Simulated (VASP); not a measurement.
## S11(113) boundary in fcc Ir, shift (0.5, 0.5): the boundary's energy

Aim: the energy of the boundary, from a bicrystal slab, a single-crystal slab with the same faces and the bulk.

Main program and level: VASP 6.6.1; PBE; plane waves and PAW (Ir).

## (1) The structure

The cell holds 16 atoms: 16 Ir. Cell: a = 2.715 Å, b = 4.702 Å, c = 29.522 Å, α = 90.0°, β = 90.0°, γ = 73.2°. It derives from Ir. Vacuum lies along c.

Coordinates:

```xyz
16
Lattice="2.7149 0.0000 0.0000 1.3574 4.5021 0.0000 0.0000 0.0000 29.5220" Properties=species:S:1:pos:R:3
Ir    2.7149    0.8186    5.0000
Ir    2.7149    3.2743    6.1576
Ir    1.3574    1.2278    7.3152
Ir    1.3574    3.6835    8.4729
Ir    2.7149    1.6371    9.6305
Ir    2.7149    4.0928   10.7881
Ir    1.3574    2.0464   11.9457
Ir    0.0000    0.0000   13.1034
Ir    0.6787    1.8418   15.4186
Ir    2.0361    3.8882   16.5762
Ir    2.0361    1.4325   17.7338
Ir    3.3936    3.4789   18.8915
Ir    0.6787    1.0232   20.0491
Ir    2.0361    3.0696   21.2067
Ir    2.0361    0.6139   22.3643
Ir    3.3936    2.6603   23.5220
```

## (2) Relax the bicrystal

The two grains relax at the boundary, while the held atoms fix the lattice far from it.

Input file INCAR:

```
SYSTEM = Ir
PREC = Normal
ENCUT = 300
EDIFF = 1E-05
NELM = 120
ISMEAR = -1
SIGMA = 0.1
LREAL = Auto
ALGO = Fast
GGA = PE
NBANDS = 89
LASPH = .TRUE.
LORBIT = 11
LWAVE = .FALSE.
LCHARG = .FALSE.
KPAR = 4
IBRION = 2
NSW = 60
ISIF = 2
EDIFFG = -0.03
POTIM = 0.4
MAXMIX = 40
```

Input file POSCAR:

```
Ir
1.0
    2.7148657757      0.0000000000      0.0000000000
    1.3574328878      4.5020955671      0.0000000000
    0.0000000000      0.0000000000     29.5219625024
Ir
16
Selective dynamics
Direct
    0.9090909090      0.1818181819      0.1693654343  F F F
    0.6363636363      0.7272727273      0.2085776871  F F F
    0.3636363636      0.2727272728      0.2477899399  F F F
    0.0909090908      0.8181818182      0.2870021926  T T T
    0.8181818181      0.3636363637      0.3262144454  T T T
    0.5454545454      0.9090909091      0.3654266982  T T T
    0.2727272727      0.4545454546      0.4046389510  T T T
    0.0000000000      0.0000000000      0.4438512038  T T T
    0.0454545454      0.4090909091      0.5222757094  T T T
    0.3181818181      0.8636363637      0.5614879621  T T T
    0.5909090908      0.3181818182      0.6007002149  T T T
    0.8636363636      0.7727272728      0.6399124677  T T T
    0.1363636363      0.2272727273      0.6791247205  T T T
    0.4090909090      0.6818181819      0.7183369733  T T T
    0.6818181817      0.1363636364      0.7575492261  T T T
    0.9545454544      0.5909090910      0.7967614789  T T T
```

Input file KPOINTS:

```
Automatic mesh
0
Gamma
9 9 1
0 0 0
```

Potentials, in the order of the species: Ir (PBE family, release 64).

Launch:

```sh
$ mpirun -np 4 vasp_std
```

The program printed:

```text
[banner, memory and clock lines left out]
running    4 mpi-ranks, on    1 nodes
[...]
LDA part: xc-table for (Slater+PW92), standard interpolation
 POSCAR, INCAR and KPOINTS ok, starting setup
[...]
entering main loop
       N       E                     dE             d eps       ncg     rms          rms(c)
DAV:   1     0.109877114077E+04    0.10988E+04   -0.46247E+04  7410   0.991E+02
DAV:   2    -0.522272870595E+02   -0.11510E+04   -0.10878E+04  7526   0.404E+02
DAV:   3    -0.138139603544E+03   -0.85912E+02   -0.78392E+02  9868   0.988E+01
DAV:   4    -0.143349223831E+03   -0.52096E+01   -0.49561E+01  9795   0.232E+01
[...]
RMM:  31    -0.134709996984E+03    0.28174E-04   -0.73960E-05  6600   0.239E-02    0.840E-02
RMM:  32    -0.134709983468E+03    0.13516E-04   -0.51785E-05  5501   0.186E-02    0.590E-02
RMM:  33    -0.134709977588E+03    0.58804E-05   -0.24269E-05  4428   0.143E-02
   1 F= -.13470998E+03 E0= -.13439018E+03  d E =-.134710E+03
[... from here on, the cycles between the ionic steps are left out ...]
   2 F= -.13493692E+03 E0= -.13461767E+03  d E =-.226939E+00
   4 F= -.13529824E+03 E0= -.13497691E+03  d E =-.174566E+00
   7 F= -.13559829E+03 E0= -.13526638E+03  d E =-.212849E+00
  10 F= -.13588650E+03 E0= -.13555384E+03  d E =-.144876E+00
  13 F= -.13609505E+03 E0= -.13576692E+03  d E =-.177591E+00
  16 F= -.13638973E+03 E0= -.13606754E+03  d E =-.128601E+00
  19 F= -.13657852E+03 E0= -.13626387E+03  d E =-.152515E+00
  22 F= -.13673551E+03 E0= -.13642552E+03  d E =-.505974E-01
  25 F= -.13676109E+03 E0= -.13645273E+03  d E =-.241761E-01
  28 F= -.13679980E+03 E0= -.13649452E+03  d E =-.142305E-01
  31 F= -.13682689E+03 E0= -.13652227E+03  d E =-.195156E-01
  34 F= -.13684064E+03 E0= -.13653620E+03  d E =-.122966E-01
  37 F= -.13685878E+03 E0= -.13655525E+03  d E =-.560340E-02
  40 F= -.13687631E+03 E0= -.13657419E+03  d E =-.126900E-01
  43 F= -.13688490E+03 E0= -.13658344E+03  d E =-.659124E-02
[...]
hard stop encountered!  aborting job ...
[...]
|     The electronic self-consistency was not achieved in the given           |
[...]
soft stop encountered!  aborting job ...
  44 F= -.13689174E+03 E0= -.13659092E+03  d E =-.601636E+00
 deleting file STOPCAR
```

It took 27 min on 4 MPI ranks of Intel Xeon 6975P-C (Granite Rapids), shared host; peak memory 1.8 GiB.

The logs omit lines about the potential files and the build; timing stands in the text.

Relaxation path (22 of 43):

```csv
step,energy less that of the first step (eV),largest force (eV/Å)
1,0.0000,1.0846
3,-0.4137,1.3905
5,-0.6755,0.9920
7,-0.8883,0.7811
9,-1.0316,0.8678
11,-1.2075,0.8708
13,-1.3851,0.9002
15,-1.5511,0.9179
17,-1.7160,0.6724
19,-1.8685,0.6752
21,-1.9749,0.4939
23,-2.0269,0.3260
25,-2.0511,0.3169
27,-2.0756,0.2585
29,-2.0974,0.2489
31,-2.1169,0.2799
33,-2.1267,0.1440
35,-2.1372,0.1485
37,-2.1488,0.1156
39,-2.1602,0.1422
41,-2.1658,0.3211
43,-2.1749,0.1427
```

The atoms that moved most (Å):

| atom | dx | dy | dz | length |
| --- | --- | --- | --- | --- |
| Ir10 | 0.444 | 0.122 | -0.977 | 1.080 |
| Ir16 | 0.350 | 0.088 | -1.006 | 1.069 |
| Ir14 | 0.375 | 0.169 | -0.916 | 1.004 |
| Ir11 | 0.420 | 0.131 | -0.902 | 1.003 |
| Ir9 | 0.450 | 0.126 | -0.881 | 0.998 |
| Ir12 | 0.403 | 0.140 | -0.896 | 0.993 |
| Ir13 | 0.385 | 0.139 | -0.873 | 0.964 |
| Ir15 | 0.347 | 0.099 | -0.750 | 0.833 |

Final coordinates:

```xyz
16
Lattice="2.7149 0.0000 0.0000 1.3574 4.5021 0.0000 0.0000 0.0000 29.5220" Properties=species:S:1:pos:R:3
Ir    2.7149    0.8186    5.0000
Ir    2.7149    3.2743    6.1576
Ir    1.3574    1.2278    7.3152
Ir    1.3149    3.6768    8.4898
Ir    2.6699    1.6148    9.6309
Ir    2.6194    4.0520   10.8411
Ir    1.2659    2.0080   11.9355
Ir   -0.1477   -0.0385   13.2125
Ir    1.1290    1.9679   14.5371
Ir    2.4798    4.0099   15.5989
Ir    2.4558    1.5634   16.8319
Ir    3.7969    3.6191   17.9955
Ir    1.0632    1.1618   19.1758
Ir    2.4113    3.2385   20.2905
Ir    2.3829    0.7126   21.6139
Ir    3.7437    2.7485   22.5160
```

The stop cut the electronic loop of the last step short, so that step is set aside; the step before it may be unsound too where the loop had begun to diverge.

The run met its time limit with a largest force of 0.14 eV/Å at its last finished step, so it is continued.

## (3) Going on with the relaxation

The relaxation goes on from its last finished geometry.

Changes to INCAR since step 2:

```diff
@@ -20,3 +20,3 @@
 EDIFFG = -0.03
-POTIM = 0.4
+POTIM = 0.25
 MAXMIX = 40
```

Input file POSCAR:

```
Ir
1.0
    2.7148657757      0.0000000000      0.0000000000
    1.3574328878      4.5020955671      0.0000000000
    0.0000000000      0.0000000000     29.5219625024
Ir
16
Selective dynamics
Direct
    0.9090909090      0.1818181819      0.1693654343  F F F
    0.6363636363      0.7272727273      0.2085776871  F F F
    0.3636363636      0.2727272728      0.2477899399  F F F
    0.0759989333      0.8166818506      0.2875768849  T T T
    0.8040865584      0.3586689223      0.3262292125  T T T
    0.5148173676      0.9000213504      0.3672212164  T T T
    0.2432834473      0.4460035703      0.4042927930  T T T
    0.9498575250      0.9914591580      0.4475488452  T T T
    0.1973038636      0.4371028733      0.4924181882  T T T
    0.4680706229      0.8906772057      0.5283842753  T T T
    0.7309662446      0.3472533337      0.5701497898  T T T
    0.9966349780      0.8038641934      0.6095619004  T T T
    0.2625972703      0.2580648749      0.6495435430  T T T
    0.5285230953      0.7193268855      0.6873020573  T T T
    0.7985684171      0.1582868431      0.7321300582  T T T
    0.0737150120      0.6104950511      0.7626882713  T T T
```

KPOINTS is that of step 2.

Launch:

```sh
$ mpirun -np 4 vasp_std
```

The program printed:

```text
[... set-up lines as in an earlier step ...]
 entering main loop
       N       E                     dE             d eps       ncg     rms          rms(c)
DAV:   1     0.112069048301E+04    0.11207E+04   -0.46452E+04  7402   0.993E+02
DAV:   2    -0.548121143473E+02   -0.11755E+04   -0.11095E+04  7576   0.407E+02
DAV:   3    -0.140525396371E+03   -0.85713E+02   -0.78595E+02  9868   0.100E+02
DAV:   4    -0.145503774563E+03   -0.49784E+01   -0.47406E+01  9860   0.227E+01
DAV:   5    -0.145692023054E+03   -0.18825E+00   -0.18297E+00 10044   0.354E+00    0.547E+01
RMM:   6    -0.151013876238E+03   -0.53219E+01   -0.15692E+01  7467   0.199E+01    0.462E+01
RMM:   7    -0.288630316299E+03   -0.13762E+03   -0.17130E+02 12573   0.366E+01    0.837E+01
RMM:   8    -0.252104286340E+03    0.36526E+02   -0.98125E+01 11426   0.227E+01    0.761E+01
RMM:   9    -0.249427450347E+03    0.26768E+01   -0.45814E+01  9747   0.178E+01    0.664E+01
RMM:  10    -0.288746316120E+03   -0.39319E+02   -0.90004E+01 11317   0.231E+01    0.732E+01
RMM:  11    -0.145583351115E+03    0.14316E+03   -0.59092E+01 10169   0.191E+01    0.269E+01
RMM:  12    -0.142180792823E+03    0.34026E+01   -0.16084E+01  8061   0.146E+01    0.262E+01
RMM:  13    -0.147225214323E+03   -0.50444E+01   -0.82567E+00  8574   0.811E+00    0.280E+01
RMM:  14    -0.139103646337E+03    0.81216E+01   -0.19037E+00  8250   0.406E+00    0.163E+01
RMM:  15    -0.137914332440E+03    0.11893E+01   -0.10310E+00  9472   0.228E+00    0.117E+01
RMM:  16    -0.137769096523E+03    0.14524E+00   -0.20140E-01  9203   0.104E+00    0.109E+01
RMM:  17    -0.137254985068E+03    0.51411E+00   -0.17998E-01  8456   0.118E+00    0.751E+00
RMM:  18    -0.137249230132E+03    0.57549E-02   -0.10775E-01  8257   0.111E+00    0.562E+00
RMM:  19    -0.136922035078E+03    0.32720E+00   -0.17762E-01  9226   0.109E+00    0.184E+00
RMM:  20    -0.136911264537E+03    0.10771E-01   -0.43044E-02  9131   0.519E-01    0.175E+00
RMM:  21    -0.136944656018E+03   -0.33391E-01   -0.10491E-02  7819   0.373E-01    0.231E+00
RMM:  22    -0.136936965176E+03    0.76908E-02   -0.12093E-02  7917   0.437E-01    0.214E+00
RMM:  23    -0.136894662305E+03    0.42303E-01   -0.51523E-02 10406   0.645E-01    0.121E+00
RMM:  24    -0.136887687457E+03    0.69748E-02   -0.42227E-03  8107   0.198E-01    0.794E-01
RMM:  25    -0.136886414391E+03    0.12731E-02   -0.15211E-03  7890   0.132E-01    0.519E-01
RMM:  26    -0.136886744793E+03   -0.33040E-03   -0.61545E-04  8792   0.699E-02    0.531E-01
RMM:  27    -0.136886421557E+03    0.32324E-03   -0.46714E-04  7783   0.834E-02    0.428E-01
RMM:  28    -0.136885164310E+03    0.12572E-02   -0.79943E-04  8909   0.736E-02    0.223E-01
RMM:  29    -0.136885045553E+03    0.11876E-03   -0.20960E-04  8737   0.348E-02    0.193E-01
RMM:  30    -0.136884900412E+03    0.14514E-03   -0.69557E-05  6035   0.200E-02    0.151E-01
RMM:  31    -0.136884887520E+03    0.12891E-04   -0.39659E-05  4899   0.186E-02    0.136E-01
RMM:  32    -0.136884750597E+03    0.13692E-03   -0.19496E-04  8980   0.314E-02    0.425E-02
RMM:  33    -0.136884764265E+03   -0.13668E-04   -0.24787E-05  4439   0.142E-02    0.331E-02
RMM:  34    -0.136884781967E+03   -0.17702E-04   -0.12299E-05  4214   0.114E-02    0.217E-02
RMM:  35    -0.136884810389E+03   -0.28421E-04   -0.12122E-05  4186   0.987E-03    0.145E-02
RMM:  36    -0.136884838188E+03   -0.27799E-04   -0.91750E-06  4191   0.762E-03    0.196E-02
RMM:  37    -0.136884848791E+03   -0.10604E-04   -0.71515E-06  3914   0.683E-03    0.181E-02
RMM:  38    -0.136884864785E+03   -0.15994E-04   -0.50825E-06  3332   0.447E-03    0.126E-02
RMM:  39    -0.136884878084E+03   -0.13299E-04   -0.48831E-06  3245   0.428E-03    0.848E-03
RMM:  40    -0.136884881766E+03   -0.36812E-05   -0.31980E-06  2562   0.337E-03
   1 F= -.13688488E+03 E0= -.13658342E+03  d E =-.136885E+03
 curvature:   0.00 expect dE= 0.000E+00 dE for cont linesearch  0.000E+00
 trial: gam= 0.00000 g(F)=  0.310E-02 g(S)=  0.000E+00 ort = 0.000E+00 (trialstep = 0.100E+01)
 search vector abs. value=  0.310E-02
 bond charge predicted
       N       E                     dE             d eps       ncg     rms          rms(c)
DAV:   1    -0.136887133974E+03   -0.22559E-02   -0.30927E-01  8018   0.151E+00    0.570E-02
RMM:   2    -0.136887486843E+03   -0.35287E-03   -0.33661E-03  7357   0.312E-01    0.968E-02
RMM:   3    -0.136887520902E+03   -0.34059E-04   -0.11229E-03  8800   0.116E-01    0.689E-02
RMM:   4    -0.136887510456E+03    0.10446E-04   -0.17781E-04  8171   0.506E-02    0.548E-02
RMM:   5    -0.136887512763E+03   -0.23067E-05   -0.16280E-04  7581   0.412E-02    0.626E-02
RMM:   6    -0.136887467493E+03    0.45269E-04   -0.62594E-05  7011   0.344E-02    0.288E-02
RMM:   7    -0.136887444764E+03    0.22729E-04   -0.18895E-05  4267   0.183E-02    0.218E-02
RMM:   8    -0.136887477440E+03   -0.32676E-04   -0.99106E-06  4071   0.130E-02    0.158E-02
RMM:   9    -0.136887486617E+03   -0.91777E-05   -0.91289E-06  4004   0.992E-03
   2 F= -.13688749E+03 E0= -.13658596E+03  d E =-.260485E-02
[... from here on, the cycles between the ionic steps are left out ...]
   3 F= -.13689008E+03 E0= -.13658846E+03  d E =-.520244E-02
   4 F= -.13689193E+03 E0= -.13659011E+03  d E =-.184405E-02
   5 F= -.13689353E+03 E0= -.13659137E+03  d E =-.344973E-02
   6 F= -.13689530E+03 E0= -.13659310E+03  d E =-.176975E-02
   7 F= -.13689741E+03 E0= -.13659506E+03  d E =-.388060E-02
   8 F= -.13689940E+03 E0= -.13659699E+03  d E =-.198356E-02
   9 F= -.13690224E+03 E0= -.13659958E+03  d E =-.483034E-02
  10 F= -.13690402E+03 E0= -.13660142E+03  d E =-.177087E-02
  11 F= -.13690752E+03 E0= -.13660506E+03  d E =-.527960E-02
  12 F= -.13690515E+03 E0= -.13660300E+03  d E =-.290047E-02
  13 F= -.13690807E+03 E0= -.13660568E+03  d E =-.582061E-02
  14 F= -.13690997E+03 E0= -.13660758E+03  d E =-.190476E-02
  15 F= -.13691473E+03 E0= -.13661223E+03  d E =-.666503E-02
  16 F= -.13691708E+03 E0= -.13661429E+03  d E =-.901002E-02
  17 F= -.13691971E+03 E0= -.13661681E+03  d E =-.263109E-02
  18 F= -.13692429E+03 E0= -.13662102E+03  d E =-.721084E-02
  19 F= -.13691958E+03 E0= -.13661551E+03  d E =-.250161E-02
  20 F= -.13692483E+03 E0= -.13662128E+03  d E =-.775312E-02
  21 F= -.13692912E+03 E0= -.13662520E+03  d E =-.429628E-02
  22 F= -.13692918E+03 E0= -.13662528E+03  d E =-.435628E-02
  23 F= -.13693142E+03 E0= -.13662757E+03  d E =-.223354E-02
  24 F= -.13693219E+03 E0= -.13662836E+03  d E =-.300248E-02
  25 F= -.13693271E+03 E0= -.13662895E+03  d E =-.352883E-02
  26 F= -.13693437E+03 E0= -.13663058E+03  d E =-.165319E-02
  27 F= -.13693593E+03 E0= -.13663204E+03  d E =-.321186E-02
  28 F= -.13693605E+03 E0= -.13663213E+03  d E =-.333269E-02
  29 F= -.13693740E+03 E0= -.13663357E+03  d E =-.135178E-02
  30 F= -.13693779E+03 E0= -.13663402E+03  d E =-.174088E-02
  31 F= -.13693793E+03 E0= -.13663425E+03  d E =-.188414E-02
  32 F= -.13693871E+03 E0= -.13663511E+03  d E =-.777905E-03
  33 F= -.13693874E+03 E0= -.13663515E+03  d E =-.807438E-03
 curvature:  -4.82 expect dE=-0.128E-02 dE for cont linesearch -0.211E-05
 trial: gam= 0.12387 g(F)=  0.265E-03 g(S)=  0.000E+00 ort =-0.280E-04 (trialstep = 0.248E+01)
 search vector abs. value=  0.286E-03
 bond charge predicted
       N       E                     dE             d eps       ncg     rms          rms(c)
DAV:   1    -0.136939021835E+03   -0.28611E-03   -0.17453E-01  7298   0.113E+00    0.575E-02
RMM:   2    -0.136939188732E+03   -0.16690E-03   -0.16538E-03  7362   0.225E-01    0.557E-02
RMM:   3    -0.136939220729E+03   -0.31997E-04   -0.54167E-04  8528   0.832E-02    0.406E-02
RMM:   4    -0.136939194736E+03    0.25992E-04   -0.10546E-04  7166   0.355E-02    0.348E-02
RMM:   5    -0.136939210842E+03   -0.16106E-04   -0.22805E-05  4294   0.162E-02    0.309E-02
RMM:   6    -0.136939175190E+03    0.35652E-04   -0.25977E-05  4447   0.186E-02    0.203E-02
RMM:   7    -0.136939191072E+03   -0.15881E-04   -0.10396E-05  4072   0.160E-02    0.180E-02
RMM:   8    -0.136939206889E+03   -0.15817E-04   -0.33592E-06  4001   0.831E-03    0.161E-02
RMM:   9    -0.136939213346E+03   -0.64566E-05   -0.21743E-06  3912   0.491E-03
  34 F= -.13693921E+03 E0= -.13663570E+03  d E =-.475325E-03
 trial-energy change:   -0.000475  1 .order   -0.000487   -0.000651   -0.000324
 step:   4.9406(harm=  4.9406)  dis= 0.00460  next Energy=  -136.939385 (dE=-0.647E-03)
 reached required accuracy - stopping structural energy minimisation
```

Run time: 16 min. Hardware: 4 MPI ranks; peak memory 1.8 GiB.

(Part 1 of 4 ends here.)

[Lines on the potential files, build, host, timing and source positions are cut from VASP's logs without a mark.]

[Logs are printed without paths, hosts, clocks, repeated set-up lines and the standing remarks that a program may print on its own settings, such as how far it seeks lower states.]

[Hosts, paths, dates, database ids (printed as entryN), source tags and the programs' standing remarks are cut or masked in the printed files.]

[Runs that stopped without an error message from VASP are left out.]

[In band tables of VASP the shares of atoms and orbitals are scaled to a sum of 1 inside the atoms' spheres.]
